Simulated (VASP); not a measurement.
Level of theory: modified Becke-Johnson potential (mBJ) with spin-orbit coupling, VASP's PBE PAW potentials (set 64) (plane waves; VASP 6.6.1).

Input for VASP

File KPOINTS_OPT:
```
k-points along high-symmetry lines
15
Line-mode
Reciprocal
  0.000000   0.000000   0.000000 ! GAMMA
  0.500000   0.500000   0.000000 ! S

  0.000000   0.000000   0.000000 ! GAMMA
  0.000000   0.000000   0.500000 ! Z

  0.000000   0.000000   0.000000 ! GAMMA
  0.500000   0.000000   0.000000 ! X

  0.000000   0.000000   0.000000 ! GAMMA
  0.000000   0.500000   0.000000 ! Y

  0.000000   0.000000   0.000000 ! GAMMA
  0.500000   0.000000   0.500000 ! U

  0.000000   0.000000   0.000000 ! GAMMA
  0.000000   0.500000   0.500000 ! T

  0.500000   0.500000   0.000000 ! S
  0.500000   0.500000   0.500000 ! R

  0.000000   0.000000   0.500000 ! Z
  0.500000   0.500000   0.500000 ! R
```

**KPOINTS**
```
K-points
0
Gamma
  6 6 4
0 0 0
```

### INCAR
```
! general
SYSTEM     = Ge
PREC       = Accurate
ENCUT      = 400
LREAL      = .FALSE.
LASPH      = .TRUE.

! electronic loop
EDIFF      = 1E-6
NELM       = 200
ALGO       = Normal
LMAXMIX    = 4
LMIXTAU    = .TRUE.

! smearing
ISMEAR     = 0
SIGMA      = 0.05

! functional
METAGGA    = MBJ
GGA_COMPAT = .FALSE.

! spin
MAGMOM     = 0 0 0 0 0 0 0 0 0 0 0 0
LSORBIT    = .TRUE.

! ions
ISIF       = 0

! output
LWAVE      = .FALSE.
LCHARG     = .FALSE.
LORBIT     = 11
```

POSCAR:
```
Ge
1
    4.1524279449     0.0000000000     0.0000000000
    0.0000000000     4.1524279449     0.0000000000
    0.0000000000     0.0000000000     5.5023580856
Ge
4
Direct
  0.0000000000   0.0000000000   0.0000000000
  0.5000000000   0.0000000000   0.2500000000
  0.5000000000   0.5000000000   0.5000000000
  0.0000000000   0.5000000000   0.7500000000
```

POTCAR, in this order: Ge_d (PBE.64 set). Program: vasp_ncl.

Output of the run:

OSZICAR:
```
       N       E                     dE             d eps       ncg     rms          rms(c)
DAV:   1     0.107255002719E+04    0.10726E+04   -0.22221E+04  4522   0.399E+03
DAV:   2     0.558945957259E+03   -0.51360E+03   -0.49824E+03  3960   0.965E+02
DAV:   3     0.447669391615E+03   -0.11128E+03   -0.10723E+03  4258   0.244E+02
DAV:   4     0.438072695372E+03   -0.95967E+01   -0.93563E+01  4500   0.807E+01
DAV:   5     0.437717622491E+03   -0.35507E+00   -0.35292E+00  4490   0.159E+01    0.539E+00
DAV:   6     0.438201976210E+03    0.48435E+00   -0.81197E+00  4108   0.219E+01    0.342E+00
DAV:   7     0.438773226499E+03    0.57125E+00   -0.27440E+01  4284   0.250E+01    0.242E+00
DAV:   8     0.435462388763E+03   -0.33108E+01   -0.80708E+00  4234   0.135E+01    0.334E+00
DAV:   9     0.434277175549E+03   -0.11852E+01   -0.28299E+00  4686   0.614E+00    0.362E+00
DAV:  10     0.438200342481E+03    0.39232E+01   -0.23268E+01  4264   0.238E+01    0.105E+00
DAV:  11     0.438243954729E+03    0.43612E-01   -0.11137E+00  4338   0.587E+00    0.135E+00
DAV:  12     0.438361039856E+03    0.11709E+00   -0.12910E-01  4270   0.209E+00    0.114E+00
DAV:  13     0.438639102852E+03    0.27806E+00   -0.56419E-02  4064   0.169E+00    0.918E-01
DAV:  14     0.439191265253E+03    0.55216E+00   -0.25082E+00  4158   0.516E+00    0.118E+00
DAV:  15     0.439254389130E+03    0.63124E-01   -0.13489E-01  4336   0.305E+00    0.103E+00
DAV:  16     0.439311303548E+03    0.56914E-01   -0.12387E-02  4330   0.525E-01    0.104E+00
DAV:  17     0.439318663653E+03    0.73601E-02   -0.62185E-04  4554   0.201E-01    0.103E+00
DAV:  18     0.439305309205E+03   -0.13354E-01   -0.20633E-03  4196   0.155E-01    0.107E+00
DAV:  19     0.439535015611E+03    0.22971E+00   -0.73061E-01  4302   0.456E+00    0.160E-01
DAV:  20     0.439385557543E+03   -0.14946E+00   -0.16394E-01  4198   0.279E+00    0.301E-01
DAV:  21     0.439379799564E+03   -0.57580E-02   -0.67084E-03  5436   0.601E-01    0.316E-01
DAV:  22     0.439372998420E+03   -0.68011E-02   -0.16513E-04  5458   0.725E-02    0.310E-01
DAV:  23     0.439375906479E+03    0.29081E-02   -0.27000E-05  4546   0.477E-02    0.311E-01
DAV:  24     0.439421755471E+03    0.45849E-01   -0.23586E-03  4310   0.212E-01    0.380E-01
DAV:  25     0.439518884002E+03    0.97129E-01   -0.84112E-04  4642   0.288E-01    0.420E-01
DAV:  26     0.439408567055E+03   -0.11032E+00   -0.27799E-04  4346   0.204E-01    0.336E-01
DAV:  27     0.439243584293E+03   -0.16498E+00   -0.84208E-04  4206   0.161E-01    0.271E-01
DAV:  28     0.439104242993E+03   -0.13934E+00   -0.49633E-03  4358   0.502E-01    0.166E-01
DAV:  29     0.439076626893E+03   -0.27616E-01   -0.16030E-03  4192   0.192E-01    0.151E-01
DAV:  30     0.439118357832E+03    0.41731E-01   -0.86924E-04  4406   0.122E-01    0.105E-01
DAV:  31     0.439127917721E+03    0.95599E-02   -0.22435E-04  4754   0.690E-02    0.960E-02
DAV:  32     0.439130581886E+03    0.26642E-02   -0.75877E-05  4398   0.666E-02    0.925E-02
DAV:  33     0.439146129689E+03    0.15548E-01   -0.31161E-05  4056   0.458E-02    0.754E-02
DAV:  34     0.439174796416E+03    0.28667E-01   -0.32631E-04  4304   0.111E-01    0.344E-02
DAV:  35     0.439189407977E+03    0.14612E-01   -0.95294E-05  4272   0.101E-01    0.157E-02
DAV:  36     0.439187088085E+03   -0.23199E-02   -0.40796E-05  4338   0.420E-02    0.125E-02
DAV:  37     0.439192347620E+03    0.52595E-02   -0.22979E-05  4518   0.408E-02    0.415E-03
DAV:  38     0.439192750278E+03    0.40266E-03   -0.41080E-06  2950   0.169E-02    0.209E-03
DAV:  39     0.439192476806E+03   -0.27347E-03   -0.50827E-07  2492   0.535E-03    0.949E-04
DAV:  40     0.439192183394E+03   -0.29341E-03   -0.59482E-07  2690   0.449E-03    0.574E-04
DAV:  41     0.439192047584E+03   -0.13581E-03   -0.13957E-07  2102   0.289E-03    0.658E-04
DAV:  42     0.439192169975E+03    0.12239E-03   -0.61222E-08  2062   0.117E-03    0.581E-04
DAV:  43     0.439192373908E+03    0.20393E-03   -0.11716E-08  2062   0.779E-04    0.422E-04
DAV:  44     0.439192407643E+03    0.33736E-04   -0.14327E-08  2062   0.131E-03    0.302E-04
DAV:  45     0.439192482416E+03    0.74772E-04   -0.44463E-09  2062   0.525E-04    0.181E-04
DAV:  46     0.439192533753E+03    0.51338E-04   -0.39167E-09  2054   0.510E-04    0.128E-04
DAV:  47     0.439192589623E+03    0.55870E-04   -0.15405E-09  2050   0.270E-04    0.722E-05
DAV:  48     0.439192607631E+03    0.18008E-04   -0.66126E-10  2046   0.168E-04    0.622E-05
DAV:  49     0.439192608749E+03    0.11178E-05   -0.14695E-10  2046   0.115E-04    0.708E-05
DAV:  50     0.439192663540E+03    0.54791E-04   -0.11211E-10  2046   0.129E-04    0.230E-05
DAV:  51     0.439192681587E+03    0.18047E-04   -0.30687E-10  2046   0.170E-04    0.101E-05
DAV:  52     0.439192693278E+03    0.11691E-04   -0.98245E-11  2046   0.817E-05    0.348E-06
DAV:  53     0.439192692944E+03   -0.33455E-06   -0.82886E-11  2046   0.570E-05
   1 F= 0.43919269E+03 E0= 0.43919282E+03  d E =-.244671E-03  mag=     0.0000     0.0000    -0.0000
       N       E                     dE             ncg
       N       E                     dE             ncg
       N       E                     dE             ncg
       N       E                     dE             ncg
```

### OUTCAR
```
------------------------ aborting loop because EDIFF is reached ----------------------------------------
  volume of cell :       94.88
      direct lattice vectors                 reciprocal lattice vectors
     4.152427945  0.000000000  0.000000000     0.240822963  0.000000000  0.000000000
     0.000000000  4.152427945  0.000000000     0.000000000  0.240822963  0.000000000
     0.000000000  0.000000000  5.502358086     0.000000000  0.000000000  0.181740262
 POSITION                                       TOTAL-FORCE (eV/Angst)
 -----------------------------------------------------------------------------------
      0.00000      0.00000      0.00000         0.000000     -0.000000     -0.000000
      2.07621      0.00000      1.37559        -0.000000     -0.000000     -0.000000
      2.07621      2.07621      2.75118         0.000000      0.000000      0.000000
      0.00000      2.07621      4.12677        -0.000000      0.000000      0.000000
 -----------------------------------------------------------------------------------
    total drift:                                0.000000      0.000000      0.000000
  FREE ENERGIE OF THE ION-ELECTRON SYSTEM (eV)
  ---------------------------------------------------
  free  energy   TOTEN  =       439.1926929439 eV

  energy  without entropy=      439.1929376144  energy(sigma->0) =      439.19281528

     CMBJ =    1.0000

     CMBJA=   -0.0120

     CMBJB=    1.0230

     CMBJE=    0.5000

    CMBJ =    1.2105

 total charge

# of ion       s       p       d       tot
------------------------------------------
    1        1.001   1.199  10.014  12.214
    2        1.001   1.199  10.014  12.214
    3        1.001   1.199  10.014  12.214
    4        1.001   1.199  10.014  12.214
--------------------------------------------------
tot          4.006   4.796  40.055  48.856

 magnetization (x)

# of ion       s       p       d       tot
------------------------------------------
    1        0.000   0.000  -0.000   0.000
    2        0.000   0.000  -0.000  -0.000
    3        0.000   0.000  -0.000   0.000
    4        0.000   0.000  -0.000  -0.000
--------------------------------------------------
tot          0.000   0.000  -0.000   0.000

 magnetization (y)

# of ion       s       p       d       tot
------------------------------------------
    1       -0.000   0.000   0.000  -0.000
    2        0.000   0.000   0.000   0.000
    3        0.000   0.000   0.000   0.000
    4       -0.000   0.000   0.000  -0.000
--------------------------------------------------
tot          0.000   0.000   0.000   0.000

 magnetization (z)

# of ion       s       p       d       tot
------------------------------------------
    1       -0.000   0.000  -0.000   0.000
    2       -0.000  -0.000   0.000  -0.000
    3       -0.000  -0.000  -0.000  -0.000
    4       -0.000  -0.000  -0.000  -0.000
--------------------------------------------------
tot         -0.000  -0.000  -0.000  -0.000

 Ion:    1  E_soc:     -0.0170482

 Ion:    2  E_soc:     -0.0170482

 Ion:    3  E_soc:     -0.0170482

 Ion:    4  E_soc:     -0.0170482
```
(Selected blocks of OUTCAR.)

**OUTCAR**
```
 val. band max:        4.8547616090   @ k =   0.0000   0.0000   0.0000

 cond. band min:       4.9233793700   @ k =   0.0000   0.0000   0.0000


 Fermi energy:         4.8890704569

 k-point     1 :       0.0000    0.0000    0.0000
  band No.  band energies     occupation
      1     -20.7626      1.00000
      2     -20.7626      1.00000
      3     -20.7607      1.00000
      4     -20.7607      1.00000
      5     -20.7532      1.00000
      6     -20.7532      1.00000
      7     -20.7532      1.00000
      8     -20.7532      1.00000
      9     -20.6991      1.00000
     10     -20.6991      1.00000
     11     -20.6955      1.00000
     12     -20.6955      1.00000
     13     -20.6955      1.00000
     14     -20.6955      1.00000
     15     -20.6909      1.00000
     16     -20.6909      1.00000
     17     -20.2556      1.00000
     18     -20.2556      1.00000
     19     -20.1779      1.00000
     20     -20.1779      1.00000
     21     -20.1779      1.00000
     22     -20.1779      1.00000
     23     -20.1240      1.00000
     24     -20.1240      1.00000
     25     -20.1238      1.00000
     26     -20.1238      1.00000
     27     -20.1238      1.00000
     28     -20.1238      1.00000
     29     -20.1158      1.00000
     30     -20.1158      1.00000
     31     -20.0900      1.00000
     32     -20.0900      1.00000
     33     -20.0747      1.00000
     34     -20.0747      1.00000
     35     -20.0443      1.00000
     36     -20.0443      1.00000
     37     -20.0443      1.00000
     38     -20.0443      1.00000
     39     -20.0328      1.00000
     40     -20.0328      1.00000
     41      -7.6886      1.00000
     42      -7.6886      1.00000
     43      -3.7660      1.00000
     44      -3.7660      1.00000
     45      -3.7660      1.00000
     46      -3.7660      1.00000
     47       1.4519      1.00000
     48       1.4519      1.00000
     49       1.4519      1.00000
     50       1.4519      1.00000
     51       4.2835      1.00000
...
```

mBJ is a potential without an energy functional, so only the levels count.

The compound is Ge in the diamond structure. This cell is a film held at an in-plane strain of +3 % and +3 %.
